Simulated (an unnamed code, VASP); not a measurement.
# Sn2SeS2 (1T-SnSSe under honeycomb SnS, AA) in two plane-wave programs

Aim: how closely do two programs agree when they are given the same cell, functional and k mesh? The structure shown is the end of the unnamed-code relaxation below.

Calculated with the unnamed code; plane waves, with VASP 6.6.1 beside it; PBE with D4.

## 1. The structure

The cell holds 5 atoms: 1 Se, 2 Sn and 2 S. Cell: a = 3.760 Å, b = 3.760 Å, c = 44.008 Å, α = 90.0°, β = 90.0°, γ = 120.0°. Vacuum lies along c.

## 2. The unnamed code: relaxation, PBE with D4

The unnamed code runs on its default PAW (the set named soft_2) files.

This run makes the geometry at which the two programs are then compared.

input.yaml

```yaml
crystal:
  lattice:
    - [3.7675, 0.0, 0.0]
    - [-1.88375, 3.2627507088, 0.0]
    - [0.0, 0.0, 44.0078710176]
  atoms:
    - { symbol: Se, position: [0.6666666667, 0.3333333333, 0.4260601471] }
    - { symbol: Sn, position: [0.0, 0.0, 0.452270091] }
    - { symbol: S, position: [0.3333333333, 0.6666666667, 0.4725943459] }
    - { symbol: S, position: [0.6666666667, 0.3333333333, 0.5407639695] }
    - { symbol: Sn, position: [0.3333333333, 0.6666666667, 0.5739398529] }
  periodic: [true, true, false]
kpoints:
  mp_grid: { grid: [12, 12, 1] }
hamiltonian:
  xc: pbe
  dispersion: d4
scf:
  occupations: { method: fermi_dirac, width: 0.05 }
  convergence: { dr2_threshold: 1.0e-09 }
relax:
  f_tol: 0.004
  max_steps: 90
  cell: {}
output:
  write_potential: true
  write_density: true
  volumetric_format: npy
```

On the command line:

```sh
$ dft run input.yaml --threads 4 --pin off --max-ram 6144MiB --backend cpu --events-out ev --progress --plain --runs-dir out
```

Numbers of over 12 decimals in the logs are rounded to 6 here.

Output:

```text
Warning: relax.cell: scf.convergence.dr2_threshold = 1e-9 eV is looser than the 1.83479636241e-10 eV advised for a relaxation that steers and ends on the stress (1e-10 eV for each atom of the cell: 5, times the square of relax.cell.stress_2d_tol = 0.05 N/m over 16.5 Å (the atoms' height at the walk's start and 5 Å past either face), 3.029e-2 GPa, over a crystal's default 0.05). What an SCF threshold leaves in a stress goes as its square root, and in the free energy as the threshold itself, and one threshold admits the most on a small cell: [figures from the program's tests cut] Set scf.convergence.dr2_threshold to 1.83479636241e-10 eV or tighter. [rest of the remark cut]
Engine: dft, aarch64-unknown-linux-gnu
Pseudopotentials: kind: paw
Pseudopotential: Se, paw, valence charge 16, recommended cutoff 420 eV (normal), Se.paw
Pseudopotential: Sn, paw, valence charge 14, recommended cutoff 420 eV (normal), Sn.paw
Pseudopotential: S, paw, valence charge 6, recommended cutoff 420 eV (normal), S.paw
Functional definition: PBE
  parameter kappa = 0.804
  parameter beta = 0.066725
  exchange = pbe_x(kappa = kappa, mu = beta*pi^2/3)
  correlation = pbe_c(beta = beta)
Crystal: 5 atoms, lattice volume = 540.963 Å³
Basis set: ecut = 420 eV, 10623 PW (Γ), exchange–correlation on 54×54×600 points (8 copies of the dense FFT grid, shifted against one another)
Bands: 34, of which v1, the nominal top of the filled ones, is band 28 counted from 1 (27 counted from 0)
Symmetry: 6 space group operations
Space group: P3m1 (ITA 156), of the structure as read, at distance tolerance 8.1e-5 Å
k-points: 19 of 144 (time reversal used)
Non-local potential: Se, projectors of the file, l = 0: 2, l = 1: 2, l = 2: 3, l = 3: 1
Non-local potential: Sn, projectors of the file, l = 0: 2, l = 1: 2, l = 2: 2, l = 3: 2
Non-local potential: S, projectors of the file, l = 0: 2, l = 1: 2, l = 2: 2
PAW form: soft (Blöchl's): semilocal exchange-correlation on the pseudo side does not see the compensation charge
PAW one-centre angular grid: Se, 590 points (default); XC on 64 Gauss nodes
PAW one-centre angular grid: Sn, 590 points (default); XC on 64 Gauss nodes
PAW one-centre angular grid: S, 110 points (default); XC on 64 Gauss nodes
Initial density: superposition of atomic densities (neutral atoms: chi_scale 0, normalization atom), corrected by the library's trained network
Initial wavefunctions: pseudopotential atomic-orbital guess
Functional: x = pbe(κ = 0.804, μ = 0.219515), c = pbe(β = 0.066725)
SCF iter   1: F=—  HF=-19322.108444 eV  |F-HF|=—  |Δ(HF+E_count)|=         —  Δρ=2.09e-3  dr2=8.85e-2  ethr=1.77e-3  ⟨swp⟩=16.9  Hψ=4852  notcnv=0
preconditioner: auto → Resta (q_TF=auto, 1.870 Å⁻¹)  ε∞=1.4  [insulator: Δε(μ)=1.313 eV  Ē_g=16.308 eV  σ=0.050 eV  W_gap=1.00  n_scr=26 (ndim 8)  ℏωp=10.8 eV  f_vac=0.758  D(μ)=0.00/eV (n_scr^D=0)  ε∞_Penn≈1.4  vacuum switching on, ρ_ref=1.9e-2 e/Å³]
SCF iter   2: F=—  HF=-19322.090172 eV  |F-HF|=—  |Δ(HF+E_count)|=   1.83e-2  Δρ=1.22e-3  dr2=4.75e-2  ethr=1.58e-4  ⟨swp⟩=4.3  Hψ=1487  notcnv=0  defer=25
SCF iter   3: F=—  HF=-19322.085196 eV  |F-HF|=—  |Δ(HF+E_count)|=   4.98e-3  Δρ=6.18e-4  dr2=1.24e-2  ethr=8.49e-5  ⟨swp⟩=3.3  Hψ=985  notcnv=0  defer=25
SCF iter   4: F=—  HF=-19322.083862 eV  |F-HF|=—  |Δ(HF+E_count)|=   1.33e-3  Δρ=2.94e-4  dr2=1.06e-3  ethr=2.21e-5  ⟨swp⟩=2.5  Hψ=795  notcnv=0  defer=25
SCF iter   5: F=—  HF=-19322.084182 eV  |F-HF|=—  |Δ(HF+E_count)|=   3.20e-4  Δρ=1.90e-4  dr2=1.62e-3  ethr=1.89e-6  ⟨swp⟩=3.4  Hψ=1149  notcnv=0  defer=25
SCF iter   6: F=—  HF=-19322.084075 eV  |F-HF|=—  |Δ(HF+E_count)|=   1.08e-4  Δρ=5.20e-5  dr2=5.92e-5  ethr=1.89e-6  ⟨swp⟩=2.7  Hψ=824  notcnv=0  defer=22
SCF iter   7: F=—  HF=-19322.084045 eV  |F-HF|=—  |Δ(HF+E_count)|=   2.95e-5  Δρ=1.51e-5  dr2=1.18e-6  ethr=1.06e-7  ⟨swp⟩=3.3  Hψ=1244  notcnv=0  defer=22
SCF iter   8: F=—  HF=-19322.084022 eV  |F-HF|=—  |Δ(HF+E_count)|=   2.37e-5  Δρ=3.83e-6  dr2=5.45e-8  ethr=2.10e-9  ⟨swp⟩=3.4  Hψ=1555  notcnv=0  defer=22
SCF iter   9: F=—  HF=-19322.084022 eV  |F-HF|=—  |Δ(HF+E_count)|=   3.16e-8  Δρ=1.28e-6  dr2=8.30e-9  ethr=9.73e-11  ⟨swp⟩=3.1  Hψ=1379  notcnv=0  defer=22
SCF iter  10: F=-19322.084022 eV  HF=-19322.084022 eV  |F-HF|=5.53e-10  |Δ(HF+E_count)|=   1.05e-8  Δρ=3.11e-7  dr2=8.56e-10  ethr=1.79e-12  ⟨swp⟩=10.5  Hψ=5827  notcnv=0
[...]
WARN: dispersion: an atom stands within reach of a switch of its C6 between two reference coordination numbers of its element: through that C6 alone, e_disp changes by 0.025 eV or more while the distances to its neighbours run over a stretch of 0.05 Å that contains this geometry (sites counted from 0 in the run's list of atoms or, in a supercell that it derives, in that cell's: here a list of 5) — site 4 (Sn): coordination number 3.104 (about 2.88 to 3.33 with every neighbour 0.05 Å farther or nearer), switch near 3.238 between the references 2.770 (weight 0.82) and 3.705 (weight 0.18), e_disp changing by some 0.03 eV. [rest of the remark cut]
SCF 8 converged in 9 iterations: F = -19324.804212 eV  dr2 = 1.04e-10
relax step   8: F+E_penalty+E_count = -19324.80421239 eV  Δ(F+E_penalty+E_count) = -1.673e-5 eV  max|allowed force component| = 1.771e-3 eV/Å  Δτ_max = 0.0063 Å  P = -0.005 N/m  Ω = 538.670 Å³  energy of the carried Pulay correction = +1.835e-4 eV  fix = [c, alpha, beta]  reactions: c -0.000 N/m  (9 SCF iters, accepted)
Initial wavefunctions: pseudopotential atomic-orbital guess (no wavefunctions were taken with the density)
iter 1 solved again at ethr=1.24e-6 eV; its pass at ethr=3.10e-3 eV (dr2=6.93e-4 eV) is discarded
SCF iter   1: F=—  HF=-19324.804187 eV  |F-HF|=—  |Δ(HF+E_count)|=         —  Δρ=2.24e-6  dr2=1.77e-8  ethr=1.24e-6  ⟨swp⟩=5.0  Hψ=6490  notcnv=0
eigensolver tolerance schedule: the retry pair's looser diagonalisation over-reported the residual by 39129.18 of it (diagonalisation noise at an unbounded share of the residual, at the tolerance the schedule requests for it); recorded, not acted on — ethr = c·dr2/N_el stays at c = 1.0e-1
preconditioner: auto → Resta (q_TF=auto, 1.871 Å⁻¹)  ε∞=1.5  [insulator: Δε(μ)=0.927 eV  Ē_g=15.784 eV  σ=0.050 eV  W_gap=1.00  n_scr=26 (ndim 8)  ℏωp=10.9 eV  f_vac=0.739  D(μ)=0.00/eV (n_scr^D=0)  ε∞_Penn≈1.5  vacuum switching on, ρ_ref=1.8e-2 e/Å³]
SCF iter   2: F=—  HF=-19324.804098 eV  |F-HF|=—  |Δ(HF+E_count)|=   8.93e-5  Δρ=1.95e-6  dr2=3.94e-8  ethr=3.16e-11  ⟨swp⟩=6.4  Hψ=2720  notcnv=0
SCF iter   3: F=—  HF=-19324.804098 eV  |F-HF|=—  |Δ(HF+E_count)|=   5.99e-9  Δρ=1.21e-6  dr2=8.93e-9  ethr=3.16e-11  ⟨swp⟩=2.8  Hψ=1107  notcnv=0
SCF iter   4: F=—  HF=-19324.804098 eV  |F-HF|=—  |Δ(HF+E_count)|=  4.80e-10  Δρ=8.82e-7  dr2=9.71e-9  ethr=1.59e-11  ⟨swp⟩=3.4  Hψ=1189  notcnv=0
SCF iter   5: F=—  HF=-19324.804098 eV  |F-HF|=—  |Δ(HF+E_count)|=  2.87e-10  Δρ=3.82e-7  dr2=5.12e-9  ethr=1.59e-11  ⟨swp⟩=3.1  Hψ=1075  notcnv=0
SCF iter   6: F=-19324.804098 eV  HF=-19324.804098 eV  |F-HF|=6.91e-11  |Δ(HF+E_count)|=  7.39e-10  Δρ=1.64e-7  dr2=1.20e-10  ethr=1.79e-12  ⟨swp⟩=14.7  Hψ=5597  notcnv=0
WARN: dispersion: an atom stands within reach of a switch of its C6 between two reference coordination numbers of its element: through that C6 alone, e_disp changes by 0.025 eV or more while the distances to its neighbours run over a stretch of 0.05 Å that contains this geometry (sites counted from 0 in the run's list of atoms or, in a supercell that it derives, in that cell's: here a list of 5) — site 4 (Sn): coordination number 3.104 (about 2.88 to 3.33 with every neighbour 0.05 Å farther or nearer), switch near 3.238 between the references 2.770 (weight 0.82) and 3.705 (weight 0.18), e_disp changing by some 0.03 eV. [rest of the remark cut]
SCF 9 converged in 6 iterations: F = -19324.804098 eV  dr2 = 1.20e-10
relax step   9: F+E_penalty+E_count = -19324.80409804 eV  Δ(F+E_penalty+E_count) = +1.144e-4 eV  max|allowed force component| = 1.808e-3 eV/Å  Δτ_max = 0.0000 Å  P = -0.026 N/m  Ω = 538.670 Å³  fix = [c, alpha, beta]  reactions: c -0.000 N/m  stress off target by 2.62e-2 N/m on what of the cell is left free  SCF on the basis re-selected at this cell (its energy is not comparable with the rows above)  (6 SCF iters)
basis re-selected at this cell: Δ(F+E_penalty+E_count) = +1.144e-4 eV, ΔP = -0.021 N/m vs the last step (what re-selecting the basis moved, of the pressure what is left beyond the Pulay correction that the steps carried, after the strain that the cell walked since its last selection, with what the two solves' SCF thresholds leave and, on support functions, any second-order correction that the steps lacked; it is no m [...]
SCF converged after 6 iterations
Free energy (F): -19324.804098 eV
Harris-Foulkes:  -19324.804098 eV  (|F-HF|=6.91e-11)
Internal energy: -19324.804088 eV  (E = F + TS)
E sigma→0 (E₀):  -19324.804093 eV
Entropy (-TS):   -0.000010 eV (-0.002 meV/atom)
Fermi energy:    -5.084337 eV
--- Per-component energies (eV) ---
  E_band       = -1323.963224
  E_kinetic    = 703.350425
  E_local      = -181621.035674  (includes V_loc(G=0)·N_el)
  E_nonlocal   = -601.556959
  E_hartree    = 90582.408486
  E_xc         = -1061.040618
  E_vxc        = -461.988589  (∫ρ·V_xc dr)
  E_paw        = -11388.507005  (= ΣΔE_a)
  E_vpaw       = -507.549983  (= ΣTr[D̂ρ^β])
  E_aug_tail   = -0.000606  (compensation charges beyond the density's cutoff)
  E_ewald      = 84063.101806
  E_disp       = -1.523944  (pairwise vdW)
  E_smearing   = -0.000010  (= −TS)
  E_closure    = -0.000000  (closes the sum)
  Σ components = -19324.804098   (vs F -19324.804098, Δ=0.00e0)
--- Forces (eV/Å), atoms counted from 1 ---
  atom   1  Se     0.00000000     0.00000000    -0.00025617
  atom   2  Sn     0.00000000     0.00000000    -0.00103974
  atom   3  S     -0.00000000    -0.00000000     0.00180820
  atom   4  S     -0.00000000     0.00000000     0.00069798
  atom   5  Sn     0.00000000     0.00000000    -0.00120820
  max |Σ_I F_I| component: 2.08e-6 eV/Å
--- 2D stress c σ (N/m, compression-positive) ---
       -0.026154      -0.000000       0.000000
       -0.000000      -0.026154       0.000000
        0.000000       0.000000      -0.000000
  P = ½ c Tr σ = -0.0262 N/m
--- Band table (eV; the first three rows and the last of 19) ---
  k-point 0: bands = [... 24 lower, -6.4529, -5.8308, -5.5849, -5.5849, -3.8085, -3.0879, -2.2960, -0.7853, ... 2 higher]
  k-point 1: bands = [... 24 lower, -6.5517, -6.0620, -5.7441, -5.5973, -3.4860, -2.8544, -1.8674, -0.9370, ... 2 higher]
  k-point 2: bands = [... 24 lower, -6.7846, -6.6695, -5.7341, -5.6613, -3.2659, -2.5999, -1.5565, -1.3136, ... 2 higher]
  k-point 18: bands = [... 24 lower, -7.9775, -6.8655, -6.3754, -6.1034, -3.8079, -3.2562, -1.8413, -0.4460, ... 2 higher]
  the weakly bound empty levels are not read free of the cell's end (no_gap_told)
--- Relaxed structure (8 steps of the walk, 8 accepted, 1 SCFs on fresh bases) ---
  F+E_penalty+E_count = -19324.80409804 eV   max|allowed force component| = 1.808e-3 eV/Å   (the final SCF, on the basis selected at the relaxed cell)
  cell:  # Å, volume = 538.6703 Å³
    - [3.759508, 0, 0]
    - [-1.879754, 3.255830, 0]
    - [0, 0, 44.0078710176]
  atoms:
    - { symbol: Se, position: [0.666667, 0.333333, 0.411603] }
    - { symbol: Sn, position: [0, 0, 0.448252] }
    - { symbol: S, position: [0.333333, 0.666667, 0.481255] }
    - { symbol: S, position: [0.666667, 0.333333, 0.545720] }
    - { symbol: Sn, position: [0.333333, 0.666667, 0.578798] }
```

It took 2.7 min on 4 threads of Arm Neoverse N1, shared host; peak memory 0.99 GiB.

Reading the cycles: dr2 is the Hartree energy of the density residual (eV), the measure of convergence; HF is the Harris–Foulkes estimate of the energy, which meets the free energy F at convergence.

(Continued in part 2 of 2.)

[Lines on the potential files, build, host, timing and source positions are cut from VASP's logs without a mark.]

[Logs are printed without paths, hosts, clocks, repeated set-up lines and the standing remarks that a program may print on its own settings, such as how far it seeks lower states.]

[Hosts, paths, dates, database ids (printed as entryN), source tags and the programs' standing remarks are cut or masked in the printed files.]

[VASP runs that did not converge can be left out without a line of their own.]
